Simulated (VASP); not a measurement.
VASP runs on Te (trig) share one base input (PBE GGA, plane waves, VASP's PBE PAW potentials (set 64)) and change the settings named in each case.

**INCAR**
```
SYSTEM=Te
PREC=Accurate; ENCUT=400; LREAL=.FALSE.
LASPH=.TRUE.
EDIFF=1E-6; NELM=100; ALGO=Normal
LMAXMIX=4
ISMEAR=0; SIGMA=0.05
GGA=PE
ISIF=2
LWAVE=.FALSE.; LCHARG=.FALSE.
```

**KPOINTS**
```
Automatic mesh
0
gamma
 6 6 4
0 0 0
```

### POSCAR
```
Te
1
    2.2300000000    -3.8624730000     0.0000000000
    2.2300000000     3.8624730000     0.0000000000
    0.0000000000     0.0000000000     5.9300000000
Te
3
Direct
  0.0000000000   0.2630000000   0.6666670000
  0.7370000000   0.7370000000   0.0000000000
  0.2630000000   0.0000000000   0.3333330000
```

POTCAR, in this order: Te (PBE.64 set). Program: vasp_std.

```
change          E(σ→0) (eV/atom)  largest force (eV/Å)  gap on the mesh (eV)  −TS (eV)
--------------  ----------------  --------------------  --------------------  --------
base run                 -3.1325                 0.318                  0.16   -0.0001
NELECT = 17.5            -4.0503                 0.404                  0.00   -0.0041
NELECT = 17.9            -3.3255                 0.342                  0.00   -0.0002
NELECT = 17.98               ___                   ___                  0.00   -0.0007
NELECT = 18.02           -3.0922                 0.311                  0.00   -0.0003
NELECT = 18.1                ___                   ___                  0.00   -0.0015
NELECT = 18.5            -2.0253                 0.634                  0.00   -0.0069
```

Q: Some entries are withheld; supply them.

A: 
- NELECT = 17.98, E(σ→0) (eV/atom): -3.1719
- NELECT = 17.98, largest force (eV/Å): 0.322
- NELECT = 18.1, E(σ→0) (eV/atom): -2.9191
- NELECT = 18.1, largest force (eV/Å): 0.385

Charged cells carry a uniform compensating background. Their total energies depend on where the code puts the zero of the potential, so lower energies with fewer electrons don't mean greater stability. Their gap of 0.00 means that the Fermi level lies in a band, not that the valence and conduction bands have met. With so few carriers, −TS depends on the coarse k-mesh and needn't change smoothly with the charge. Unless said otherwise, spin-orbit coupling is left out, though it shifts the bands of the heavy elements here.

Left out are runs that ran out of time, are held back, or changed the cell or the kind of run, fixed moments of cells without a moment, rows past the twelfth, gaps on odd meshes, pressures of charged cells and columns that move by less than the noise.

The compound is Te in the trig structure. The cell was not relaxed at this level, forces remain on its atoms.
